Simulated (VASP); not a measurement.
# BiSb (wurtzite type) (P6_3mc) in VASP: notebook, part 2 of 3

VASP 6.6.1. The steps go on from the part before.

### Step 3. Electric field gradients, PBE

Contents of INCAR:

```
PREC = Accurate
ENCUT = 520
EDIFF = 1E-8
ISMEAR = -1
SIGMA = 0.05
LREAL = False
LASPH = True
NELM = 100
ALGO = Normal
ISIF = 2
LWAVE = False
LCHARG = False
GGA = PE
LEFG = True
NBANDS = 28
```

Contents of KPOINTS:

```
Automatic mesh
0
Gamma
  8 8 5
```

Contents of POSCAR:

```
BiSb
1.0
    5.3591113348      0.0000000000      0.0000000000
   -2.6795556674      4.6411265576      0.0000000000
    0.0000000000      0.0000000000      6.8805776567
Bi Sb
2 2
Direct
    0.3333333333      0.6666666667     -0.0291290583
    0.6666666667      0.3333333333      0.4708709417
    0.3333333333      0.6666666667      0.4051290583
    0.6666666667      0.3333333333      0.9051290583
```

Potentials or basis: VASP PAW PBE potentials, release 64 (Bi_d, Sb).

Run with:

```console
$ cat potpaw_PBE.64/Bi_d/POTCAR potpaw_PBE.64/Sb/POTCAR > POTCAR
$ mpirun -np 1 vasp_std > vasp.out
```

OUTCAR:

```text
PREC = Accurate
   ENCUT = 520
   EDIFF = 1E-8
   ISMEAR = -1
   LREAL = False
   LASPH = True
   NELM = 100
   ISIF = 2
   GGA = PE

 ion  position               nearest neighbor table
   1  0.333  0.667  0.971-   3 2.99   4 3.13   4 3.13   4 3.13
   2  0.667  0.333  0.471-   4 2.99   3 3.13   3 3.13   3 3.13
   3  0.333  0.667  0.405-   1 2.99   2 3.13   2 3.13   2 3.13
   4  0.667  0.333  0.905-   2 2.99   1 3.13   1 3.13   1 3.13

  LATTYP: Found a hexagonal cell.
 ALAT       =     5.3591113348
 C/A-ratio  =     1.2839027269

  Lattice vectors:

 A1 = (   5.3591113348,   0.0000000000,   0.0000000000)
 A2 = (  -2.6795556674,   4.6411265576,   0.0000000000)
 A3 = (   0.0000000000,   0.0000000000,   6.8805776567)

Analysis of symmetry for initial positions (statically):
=====================================================================
 Subroutine PRICEL returns:
 Original cell was already a primitive cell.

 Routine SETGRP: Setting up the symmetry group for a
 hexagonal supercell.

 Subroutine GETGRP returns: Found 12 space group operations
 (whereof  6 operations were pure point group operations)
 out of a pool of 24 trial point group operations.

The static configuration has the point symmetry C_3v.
 The point group associated with its full space group is C_6v.

Analysis of symmetry for dynamics (positions and initial velocities):
=====================================================================
 Subroutine PRICEL returns:
 Original cell was already a primitive cell.

 Routine SETGRP: Setting up the symmetry group for a
 hexagonal supercell.

 Subroutine GETGRP returns: Found 12 space group operations
 (whereof  6 operations were pure point group operations)
 out of a pool of 24 trial point group operations.

The dynamic configuration has the point symmetry C_3v.
 The point group associated with its full space group is C_6v.

 Subroutine INISYM returns: Found 12 space group operations
 (whereof  6 operations are pure point group operations),
 and found     1 'primitive' translations

----------------------------------------------------------------------------------------

                                     Primitive cell

  volume of cell :     171.1359

  direct lattice vectors                    reciprocal lattice vectors
     5.359111335  0.000000000  0.000000000     0.186598101  0.107732464  0.000000000
    -2.679555667  4.641126558  0.000000000     0.000000000  0.215464928  0.000000000
     0.000000000  0.000000000  6.880577657     0.000000000  0.000000000  0.145336634

  length of vectors
     5.359111335  5.359111335  6.880577657     0.215464928  0.215464928  0.145336634

  position of ions in fractional coordinates (direct lattice)
     0.333333333  0.666666667  0.970870942
     0.666666667  0.333333333  0.470870942
     0.333333333  0.666666667  0.405129058
     0.666666667  0.333333333  0.905129058

  ion indices of the primitive-cell ions
   primitive index   ion index
                 1           1
                 2           2
                 3           3
                 4           4

[... 89 lines left out ...]
   IMIX   =      4    mixing-type and parameters
     AMIX     =   0.40;   BMIX     =  1.00
     AMIX_MAG =   1.60;   BMIX_MAG =  1.00
  volume/ion in A,a.u.               =      42.78       288.72
  Fermi-wavevector in a.u.,A,eV,Ry     =   1.008435  1.905665 13.836317  1.016941
  Thomas-Fermi vector in A             =   2.141301
   LORBIT       =      0    0 simple, 1 ext, 2 COOP (PROOUT), +10 PAW based schemes
   GGA     = PE    functional components
   LHFCALC =     F    Hartree Fock is set to
   AEXX    =    0.0000 exact exchange contribution
   IVDW    =     0    specifies the selected vdW correction
   LEPSILON=     F    determine dielectric tensor
   LRPA    =     F    only Hartree local field effects (RPA)
 non-spin polarized calculation
  energy-cutoff  :      520.00
  volume of cell :      171.14
 maximum number of plane-waves:      4633
 NGX is ok and might be reduce to    40
   NGX = 19   NGY = 19   NGZ = 25

 number of electron      40.0000006 magnetization

 Free energy of the ion-electron system (eV)
  ---------------------------------------------------
  ext. energy  EPLUGINS =         0.00000000
  ---------------------------------------------------
  free energy    TOTEN  =       -15.65730346 eV

  energy without entropy =      -15.64922616  energy(sigma->0) =      -15.65326481

 E-fermi :   4.5381     XC(G=0):  -8.1001

 val. band max:        4.5297027665   @ k =   0.0000   0.0000   0.0000
 cond. band min:       4.5564341897   @ k =   0.1250   0.0000   0.0000
 fundamental gap:      0.0267314232
 Fermi energy:         4.5381137198

 k-point     1 :       0.0000    0.0000    0.0000
  band No.  band energies     occupation
      1     -18.7102      2.00000
      2     -18.7020      2.00000
      3     -18.7005      2.00000
      4     -18.7005      2.00000
      5     -18.7000      2.00000
      6     -18.7000      2.00000
[... 733 lines left out ...]
     27       9.6052      0.00000
     28      10.0519      0.00000

 [... further k-points ...]

------------------------ aborting loop because EDIFF is reached ----------------------------------------

  FORCE on cell =-STRESS in cart. coord.  units (eV):
  Direction    XX          YY          ZZ          XY          YZ          ZX
  --------------------------------------------------------------------------------------
  -------------------------------------------------------------------------------------
  Total       -0.0596714     -0.0596714     -0.0025712     -0.0000000      0.0000000      0.0000000
  in kB       -0.5586443     -0.5586443     -0.0240720     -0.0000000      0.0000000      0.0000000
  external PRESSURE =      -0.3804536 kB  Pullay stress =       0.0000000 kB

 VOLUME and BASIS-vectors are now :
 -----------------------------------------------------------------------------
  energy-cutoff  :      520.00
  volume of cell :      171.14
      direct lattice vectors                 reciprocal lattice vectors
     5.359111335  0.000000000  0.000000000     0.186598101  0.107732464  0.000000000
    -2.679555667  4.641126558  0.000000000     0.000000000  0.215464928  0.000000000
     0.000000000  0.000000000  6.880577657     0.000000000  0.000000000  0.145336634

 POSITION                                       TOTAL-FORCE (eV/Angst)
 -----------------------------------------------------------------------------------
     -0.00000      3.09408      6.68015         0.000000     -0.000000     -0.002750
      2.67956      1.54704      3.23986        -0.000000      0.000000     -0.002750
     -0.00000      3.09408      2.78752         0.000000      0.000000      0.002750
      2.67956      1.54704      6.22781         0.000000     -0.000000      0.002750
 -----------------------------------------------------------------------------------
    total drift:                               -0.000000      0.000000      0.000949

  FREE ENERGIE OF THE ION-ELECTRON SYSTEM (eV)
  ---------------------------------------------------
  free  energy   TOTEN  =       -15.6573034599 eV

  energy  without entropy=      -15.6492261608  energy(sigma->0) =      -15.65326481

 Electric field gradients (V/A^2)
---------------------------------------------------------------------
 ion       V_xx      V_yy      V_zz      V_xy      V_xz      V_yz
---------------------------------------------------------------------
   1      22.473    22.474   -44.947     0.001     0.000    -0.000
   2      22.473    22.474   -44.947     0.001    -0.000     0.000
   3     -14.197   -14.197    28.395     0.000    -0.000     0.000
   4     -14.197   -14.197    28.395     0.000     0.000    -0.000
---------------------------------------------------------------------

 Electric field gradients after diagonalization (V/A^2)
 (convention: |V_zz| > |V_xx| > |V_yy|)
----------------------------------------------------------------------
 ion       V_xx      V_yy      V_zz     asymmetry (V_yy - V_xx)/ V_zz
----------------------------------------------------------------------
   1      22.475    22.472   -44.947       0.000
   2      22.475    22.472   -44.947       0.000
   3     -14.197   -14.197    28.395       0.000
   4     -14.197   -14.197    28.395       0.000
----------------------------------------------------------------------

           NMR quadrupolar parameters

 Cq : quadrupolar parameter    Cq=e*Q*V_zz/h
 eta: asymmetry parameters     (V_yy - V_xx)/ V_zz
 Q  : nuclear electric quadrupole moment in mb (millibarn)
----------------------------------------------------------------------
 ion       Cq(MHz)       eta       Q (mb)
----------------------------------------------------------------------
   1      -0.109       0.000       1.000
   2      -0.109       0.000       1.000
   3       0.069       0.000       1.000
   4       0.069       0.000       1.000
----------------------------------------------------------------------
```

OSZICAR:

```text
N       E                     dE             d eps       ncg     rms          rms(c)
DAV:   1     0.364603903012E+03    0.36460E+03   -0.18665E+04  1720   0.135E+03
DAV:   2     0.196412897908E+02   -0.34496E+03   -0.33859E+03  1808   0.351E+02
DAV:   3    -0.144828386681E+02   -0.34124E+02   -0.33551E+02  2112   0.131E+02
DAV:   4    -0.156892756125E+02   -0.12064E+01   -0.12043E+01  1912   0.272E+01
DAV:   5    -0.157461494432E+02   -0.56874E-01   -0.56870E-01  2340   0.554E+00    0.282E+00
DAV:   6    -0.156638598602E+02    0.82290E-01   -0.26963E-01  1964   0.222E+00    0.155E+00
DAV:   7    -0.156567940365E+02    0.70658E-02   -0.50363E-02  2048   0.995E-01    0.801E-01
DAV:   8    -0.156566675556E+02    0.12648E-03   -0.12785E-02  2036   0.566E-01    0.967E-02
DAV:   9    -0.156567993223E+02   -0.13177E-03   -0.12257E-03  1820   0.182E-01    0.508E-02
DAV:  10    -0.156572727372E+02   -0.47341E-03   -0.67875E-04  1872   0.907E-02    0.186E-02
DAV:  11    -0.156572855885E+02   -0.12851E-04   -0.40373E-05  1984   0.340E-02    0.111E-02
DAV:  12    -0.156573026051E+02   -0.17017E-04   -0.29774E-05  1804   0.181E-02    0.163E-03
DAV:  13    -0.156573031103E+02   -0.50518E-06   -0.78572E-07  2228   0.479E-03    0.889E-04
DAV:  14    -0.156573033904E+02   -0.28012E-06   -0.24127E-07  1516   0.199E-03    0.370E-04
DAV:  15    -0.156573034542E+02   -0.63727E-07   -0.36957E-08  1644   0.831E-04    0.126E-04
DAV:  16    -0.156573034647E+02   -0.10577E-07   -0.47005E-09  1220   0.512E-04    0.655E-05
DAV:  17    -0.156573034599E+02    0.48667E-08   -0.50081E-10  1020   0.190E-04
   1 F= -.15657303E+02 E0= -.15653265E+02  d E =-.807730E-02
```

It took 69 s on 1 thread of Intel Xeon 6975P-C (Granite Rapids), shared host; peak memory 0.34 GiB.

Results:

- Free energy: -15.6573 eV
- Pressure: 0.0 GPa
- Band gap on the k mesh: zero (bands 20 and 21 overlap by 0.08 eV)
- Largest electric field gradient by atom: Bi -44.9; Sb +28.4 V/Å²

Forces in eV/Å, atoms in the order of the input:
```
Bi   0.000  0.000 -0.003
Bi   0.000  0.000 -0.003
Sb   0.000  0.000  0.003
Sb   0.000  0.000  0.003
```

Electric field gradients, principal values (V/Å²):
```
atom    least   middle  greatest (by size)
1 Bi   22.472   22.475             -44.947
2 Bi   22.472   22.475             -44.947
3 Sb  -14.197  -14.197              28.395
4 Sb  -14.197  -14.197              28.395
```

Caveat: without QUAD_EFG the Cq values of the log hold for a quadrupole moment of 1 mb, not for the nuclei; spin-orbit coupling is left out, which moves the levels of the heavy elements.

(Continued in part 3 of 3.)

The gap in the log of VASP goes by the Fermi energy; the results here count the filled bands.